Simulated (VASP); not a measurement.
# SnPbSe2 (R-3m) in VASP: single point with r2SCAN

Aim: the single point of SnPbSe2 with r2SCAN.

All numbers are computed with VASP 6.6.1; they aren't measurements. Logs are shortened: lines on timing, memory, paths and dates and some standing lists are left out, and cuts for length are marked.

## Step 1: The cell of the first run

It takes space group R-3m (No. 166, trigonal). The conventional cell has a = 4.313 Å, b = 4.313 Å, c = 21.142 Å, α = 90.00°, β = 90.00°, γ = 120.00°. Sn (site symmetry -3m) has 6 Se at 3.02 Å within 4.0 Å. Within 4.1 Å of Pb (site symmetry -3m) lie 6 Se at 3.08 Å. Within 4.0 Å of Se (site symmetry 3m) lie 3 Sn at 3.02 Å and 3 Pb at 3.08 Å.

## Step 2: Single point, r2SCAN

File POSCAR:

```
SnPbSe2
1.0
    2.1564975612      1.2450544474      7.0474587459
   -2.1564975612      1.2450544474      7.0474587459
    0.0000000000     -2.4901088949      7.0474587459
Sn Pb Se
1 1 2
Direct
    1.0000000000      0.0000000000      0.0000000000
    0.5000000000      0.5000000000      0.5000000000
    0.2526657272      0.2526657272      0.2526657272
    0.7473342728      0.7473342728      0.7473342728
```

File INCAR.step1:

```
PREC = Accurate ; ENCUT = 520
ISMEAR = -1 ; SIGMA = 0.02
LREAL = F ; LASPH = T
NELM = 100 ; NBANDS = 28
GGA = PE ; ALGO = Normal
EDIFF = 1E-4 ; LWAVE = T
LCHARG = F
```

File INCAR.step2:

```
PREC = Accurate ; ENCUT = 520
EDIFF = 1E-6 ; ISMEAR = -1
SIGMA = 0.02 ; LREAL = F
LASPH = T ; NELM = 100
ALGO = Normal ; ISIF = 2
LWAVE = F ; LCHARG = F
METAGGA = R2SCAN ; LMIXTAU = T
NBANDS = 28 ; ISTART = 1
```

File KPOINTS:

```
regular mesh
0
Gamma
  6 6 6
```

Potentials or basis: VASP PAW PBE potentials, release 64 (Sn_d, Pb_d, Se).

The run is started by

```bash
$ cat potpaw_PBE.64/Sn_d/POTCAR potpaw_PBE.64/Pb_d/POTCAR potpaw_PBE.64/Se/POTCAR > POTCAR
$ cp INCAR.step1 INCAR
$ mpirun -np 1 vasp_std > vasp.out
$ cp INCAR.step2 INCAR
$ mpirun -np 1 vasp_std > vasp.out
```

OUTCAR:

```text
PREC = Accurate
   ENCUT = 520
   EDIFF = 1E-6
   ISMEAR = -1
   LREAL = F
   LASPH = T
   NELM = 100
   ISIF = 2
   METAGGA = R2SCAN
   ISTART = 1

 ion  position               nearest neighbor table
   1  0.000  0.000  0.000-   4 3.02   3 3.02   4 3.02   4 3.02   3 3.02   3 3.02
   2  0.500  0.500  0.500-   3 3.08   4 3.08   3 3.08   3 3.08   4 3.08   4 3.08
   3  0.253  0.253  0.253-   1 3.02   1 3.02   1 3.02   2 3.08   2 3.08   2 3.08
   4  0.747  0.747  0.747-   1 3.02   1 3.02   1 3.02   2 3.08   2 3.08   2 3.08

  LATTYP: Found a trigonal (rhomboedric) cell.
 ALAT       =     7.4744442659
 COS(alpha) =     0.8335169121

  Lattice vectors:

 A1 = (   2.1564975612,   1.2450544474,   7.0474587459)
 A2 = (  -2.1564975612,   1.2450544474,   7.0474587459)
 A3 = (   0.0000000000,  -2.4901088949,   7.0474587459)

Analysis of symmetry for initial positions (statically):
=====================================================================
 Subroutine PRICEL returns:
 Original cell was already a primitive cell.

 Routine SETGRP: Setting up the symmetry group for a
 trigonal (rhombohedral) supercell.

 Subroutine GETGRP returns: Found 12 space group operations
 (whereof 12 operations were pure point group operations)
 out of a pool of 12 trial point group operations.

The static configuration has the point symmetry D_3d.

Analysis of symmetry for dynamics (positions and initial velocities):
=====================================================================
 Subroutine PRICEL returns:
 Original cell was already a primitive cell.

 Routine SETGRP: Setting up the symmetry group for a
 trigonal (rhombohedral) supercell.

 Subroutine GETGRP returns: Found 12 space group operations
 (whereof 12 operations were pure point group operations)
 out of a pool of 12 trial point group operations.

The dynamic configuration has the point symmetry D_3d.

 Subroutine INISYM returns: Found 12 space group operations
 (whereof 12 operations are pure point group operations),
 and found     1 'primitive' translations

----------------------------------------------------------------------------------------

                                     Primitive cell

  volume of cell :     113.5327

  direct lattice vectors                    reciprocal lattice vectors
     2.156497561  1.245054447  7.047458746     0.231857438  0.133862954  0.047298373
    -2.156497561  1.245054447  7.047458746    -0.231857438  0.133862954  0.047298373
     0.000000000 -2.490108895  7.047458746     0.000000000 -0.267725909  0.047298373

  length of vectors
     7.474444266  7.474444266  7.474444266     0.271871842  0.271871842  0.271871842

  position of ions in fractional coordinates (direct lattice)
     0.000000000  0.000000000  0.000000000
     0.500000000  0.500000000  0.500000000
     0.252665727  0.252665727  0.252665727
     0.747334273  0.747334273  0.747334273

  ion indices of the primitive-cell ions
   primitive index   ion index
                 1           1
                 2           2
                 3           3
                 4           4

----------------------------------------------------------------------------------------

 KPOINTS: regular mesh

Automatic generation of k-mesh.
 Grid dimensions read from file:
 generate k-points for:    6    6    6

 Generating k-lattice:

  Cartesian coordinates                     Fractional coordinates (reciprocal lattice)
     0.038642906  0.022310492  0.007883062     0.166666667 -0.000000000  0.000000000
    -0.038642906  0.022310492  0.007883062    -0.000000000  0.166666667  0.000000000
     0.000000000 -0.044620985  0.007883062     0.000000000  0.000000000  0.166666667

  Length of vectors
     0.045311974  0.045311974  0.045311974

  Shift w.r.t. Gamma in fractional coordinates (k-lattice)
     0.000000000  0.000000000  0.000000000

 Subroutine IBZKPT returns following result:
 ===========================================

 Found     32 irreducible k-points:

 Following reciprocal coordinates:
            Coordinates               Weight
  0.000000  0.000000  0.000000      1.000000
  0.166667  0.000000  0.000000      6.000000
  0.333333 -0.000000  0.000000      6.000000
  0.500000  0.000000  0.000000      3.000000
  0.166667  0.166667  0.000000      6.000000
  0.333333  0.166667  0.000000     12.000000
[... 16 lines left out ...]
  0.500000  0.500000  0.166667      6.000000
 -0.333333  0.500000  0.166667     12.000000
 [... further k-points ...]
   k-points           NKPTS =     32   k-points in BZ     NKDIM =     32   number of bands    NBANDS=     28
   number of dos      NEDOS =    301   number of ions     NIONS =      4
   total plane-waves  NPLWV = 175616
   dimension x,y,z NGX =    56 NGY =   56 NGZ =   56
   dimension x,y,z NGXF=   112 NGYF=  112 NGZF=  112
   ions per type =               1   1   2
   NGX,Y,Z   is equivalent  to a cutoff of  12.46, 12.46, 12.46 a.u.
   NGXF,Y,Z  is equivalent  to a cutoff of  24.91, 24.91, 24.91 a.u.
 SYSTEM =  unknown system
   PREC   = accura    normal or accurate (medium, high low for compatibility)
   ISTART =      1    job   : 0-new  1-cont  2-samecut
   ICHARG =      0    charge: 1-file 2-atom 10-const
   ISPIN  =      1    spin polarized calculation?
   LNONCOLLINEAR =      F non collinear calculations
   LSORBIT =      F    spin-orbit coupling
   LASPH  =      T    aspherical Exc in radial PAW
   ENCUT  =  520.0 eV  38.22 Ry    6.18 a.u.  13.90 13.90 13.90*2*pi/ulx,y,z
   NELM   =    100;   NELMIN=  2; NELMDL=  0     # of ELM steps
   EDIFF  = 0.1E-05   stopping-criterion for ELM
   LREAL  =      F    real-space projection
   EDIFFG = 0.1E-04   stopping-criterion for IOM
   NSW    =      0    number of steps for IOM
   IBRION =     -1    ionic relax: 0-MD 1-quasi-New 2-CG
   NFREE  =      0    steps in history (QN), initial steepest desc. (CG)
   ISIF   =      2    stress and relaxation
   ISYM   =      2    0-nonsym 1-usesym 2-fastsym
   POTIM  = 0.5000    time-step for ionic-motion
   TEBEG  =    0.0;   TEEND  =   0.0 temperature during run
   PSTRESS=    0.0 pullay stress
   NELECT =      40.0000    total number of electrons
   NUPDOWN=      -1.0000    fix difference up-down
   EMIN   =  10.00;   EMAX   =-10.00  energy-range for DOS
   EFERMI =   0.00;   METHOD = LEGACY
   ISMEAR =    -1;   SIGMA  =   0.02  broadening in eV -4-tet -1-fermi 0-gaus
   EFERMI_NEDOS =   21; number of points for ismear=-14 and -15
   IALGO  =     38    algorithm
   IMIX   =      4    mixing-type and parameters
     AMIX     =   0.40;   BMIX     =  1.00
     AMIX_MAG =   1.60;   BMIX_MAG =  1.00
  volume/ion in A,a.u.               =      28.38       191.54
  Fermi-wavevector in a.u.,A,eV,Ry     =   1.156257  2.185009 18.190047  1.336931
  Thomas-Fermi vector in A             =   2.292879
   LORBIT       =      0    0 simple, 1 ext, 2 COOP (PROOUT), +10 PAW based schemes
   METAGGA = R2SCAN    functional components
   LHFCALC =     F    Hartree Fock is set to
   AEXX    =    0.0000 exact exchange contribution
   IVDW    =     0    specifies the selected vdW correction
   LEPSILON=     F    determine dielectric tensor
   LRPA    =     F    only Hartree local field effects (RPA)
 non-spin polarized calculation
  energy-cutoff  :      520.00
  volume of cell :      113.53
 maximum number of plane-waves:      3072
   NGX = 27   NGY = 27   NGZ = 27

 number of electron      40.0000005 magnetization

 Free energy of the ion-electron system (eV)
  ---------------------------------------------------
  ext. energy  EPLUGINS =         0.00000000
  ---------------------------------------------------
  free energy    TOTEN  =      -111.79481048 eV

  energy without entropy =     -111.79442564  energy(sigma->0) =     -111.79461806

 E-fermi :   5.3962     XC(G=0): -10.0543

 val. band max:        5.3495733091   @ k =   0.5000   0.5000   0.0000
 cond. band min:       5.4463255641   @ k =   0.5000   0.5000   0.0000
 fundamental gap:      0.0967522551
 Fermi energy:         5.3962380873

 k-point     1 :       0.0000    0.0000    0.0000
  band No.  band energies     occupation
      1     -17.1492      2.00000
      2     -17.1492      2.00000
      3     -17.1437      2.00000
      4     -17.1383      2.00000
      5     -17.1383      2.00000
      6     -12.5870      2.00000
[... 20 lines left out ...]
     27      11.6549      0.00000
     28      11.6680      0.00000

 k-point     2 :       0.1667    0.0000    0.0000
  band No.  band energies     occupation
      1     -17.1525      2.00000
      2     -17.1474      2.00000
      3     -17.1421      2.00000
      4     -17.1391      2.00000
      5     -17.1373      2.00000
      6     -12.5996      2.00000
[... 20 lines left out ...]
     27      11.0063      0.00000
     28      12.5077      0.00000

 k-point     3 :       0.3333   -0.0000    0.0000
  band No.  band energies     occupation
      1     -17.1596      2.00000
      2     -17.1460      2.00000
      3     -17.1425      2.00000
      4     -17.1364      2.00000
      5     -17.1333      2.00000
      6     -12.6309      2.00000
[... 20 lines left out ...]
     27      10.6722      0.00000
     28      12.0653      0.00000

 k-point     4 :       0.5000    0.0000    0.0000
  band No.  band energies     occupation
      1     -17.1633      2.00000
      2     -17.1459      2.00000
      3     -17.1434      2.00000
      4     -17.1342      2.00000
      5     -17.1305      2.00000
      6     -12.6473      2.00000
[... 20 lines left out ...]
     27      10.8996      0.00000
     28      11.2643      0.00000

 k-point     5 :       0.1667    0.1667    0.0000
  band No.  band energies     occupation
      1     -17.1525      2.00000
      2     -17.1474      2.00000
      3     -17.1421      2.00000
      4     -17.1391      2.00000
      5     -17.1373      2.00000
      6     -12.5996      2.00000
[... 20 lines left out ...]
     27      11.5615      0.00000
     28      12.0942      0.00000

 k-point     6 :       0.3333    0.1667    0.0000
  band No.  band energies     occupation
      1     -17.1563      2.00000
      2     -17.1475      2.00000
      3     -17.1401      2.00000
      4     -17.1399      2.00000
      5     -17.1342      2.00000
      6     -12.6167      2.00000
[... 463 lines left out ...]
      5     -17.1321      2.00000
      6     -12.6332      2.00000
[... 20 lines left out ...]
     27      10.9424      0.00000
     28      12.3198      0.00000

 k-point    22 :      -0.1667    0.3333    0.1667
  band No.  band energies     occupation
      1     -17.1599      2.00000
      2     -17.1485      2.00000
      3     -17.1410      2.00000
      4     -17.1359      2.00000
      5     -17.1321      2.00000
      6     -12.6327      2.00000
[... 20 lines left out ...]
     27      11.6701      0.00000
     28      12.9018      0.00000

 k-point    23 :       0.5000    0.5000    0.1667
  band No.  band energies     occupation
      1     -17.1597      2.00000
      2     -17.1460      2.00000
      3     -17.1425      2.00000
      4     -17.1364      2.00000
      5     -17.1333      2.00000
      6     -12.6308      2.00000
[... 20 lines left out ...]
     27      10.4667      0.00000
     28      12.5275      0.00000

 k-point    24 :      -0.3333    0.5000    0.1667
  band No.  band energies     occupation
      1     -17.1599      2.00000
      2     -17.1485      2.00000
      3     -17.1410      2.00000
      4     -17.1359      2.00000
      5     -17.1321      2.00000
      6     -12.6330      2.00000
[... 20 lines left out ...]
     27      10.7212      0.00000
     28      12.2298      0.00000

 [... further k-points ...]
[... 5 lines left out ...]
  --------------------------------------------------------------------------------------
  -------------------------------------------------------------------------------------
  Total       -0.0027447     -0.0027447      0.0012720      0.0000000     -0.0000000      0.0000000
  in kB       -0.0387334     -0.0387334      0.0179509      0.0000000     -0.0000000      0.0000000
  external PRESSURE =      -0.0198386 kB  Pullay stress =       0.0000000 kB

 VOLUME and BASIS-vectors are now :
 -----------------------------------------------------------------------------
  energy-cutoff  :      520.00
  volume of cell :      113.53
      direct lattice vectors                 reciprocal lattice vectors
     2.156497561  1.245054447  7.047458746     0.231857438  0.133862954  0.047298373
    -2.156497561  1.245054447  7.047458746    -0.231857438  0.133862954  0.047298373
     0.000000000 -2.490108895  7.047458746     0.000000000 -0.267725909  0.047298373

 POSITION                                       TOTAL-FORCE (eV/Angst)
 -----------------------------------------------------------------------------------
      0.00000      0.00000      0.00000        -0.000000     -0.000000      0.000000
      0.00000     -0.00000     10.57119         0.000000      0.000000      0.000000
      0.00000     -0.00000      5.34195         0.000000      0.000000     -0.002983
      0.00000     -0.00000     15.80042         0.000000     -0.000000      0.002983
 -----------------------------------------------------------------------------------
    total drift:                               -0.000000     -0.000000      0.000000

  FREE ENERGIE OF THE ION-ELECTRON SYSTEM (eV)
  ---------------------------------------------------
  free  energy   TOTEN  =      -111.7948104838 eV

  energy  without entropy=     -111.7944256400  energy(sigma->0) =     -111.79461806
```

Run time: 21 min. Hardware: 1 thread of Intel Xeon Platinum 8488C (Sapphire Rapids), shared host; peak memory 0.52 GiB.

What came out:

```
Free energy            : -111.7948 eV
Pressure               : 0.0 GPa
Band gap on the k mesh : 0.10 eV
```

Forces in eV/Å, atoms in the order of the input:
```
Sn   0.000  0.000  0.000
Pb   0.000  0.000  0.000
Se   0.000  0.000 -0.003
Se   0.000  0.000  0.003
```

Levels at points of the mesh, in eV from the valence-band top:
| k point | band 17 | band 18 | band 19 | band 20 | band 21 | band 22 | band 23 | band 24 |
| --- | --- | --- | --- | --- | --- | --- | --- | --- |
| (0.00, 0.00, 0.00) | -2.49 | -2.16 | -2.16 | -0.02 | 0.10 | 1.34 | 1.34 | 4.44 |
| (0.50, 0.00, 0.00) | -3.30 | -3.13 | -2.73 | -2.26 | 2.71 | 2.74 | 3.32 | 3.41 |
| (0.50, 0.50, 0.00) | -3.87 | -2.15 | -2.15 | 0.00 | 0.10 | 1.33 | 1.34 | 3.43 |
| (0.50, 0.50, 0.50) | -2.35 | -2.35 | -1.43 | -1.23 | 1.78 | 2.37 | 2.46 | 2.46 |

Caveat: the PAW data sets were made with another functional, which shifts forces and pressure a little; spin-orbit coupling is left out, which moves the levels of the heavy elements. A k mesh can miss the band edges.
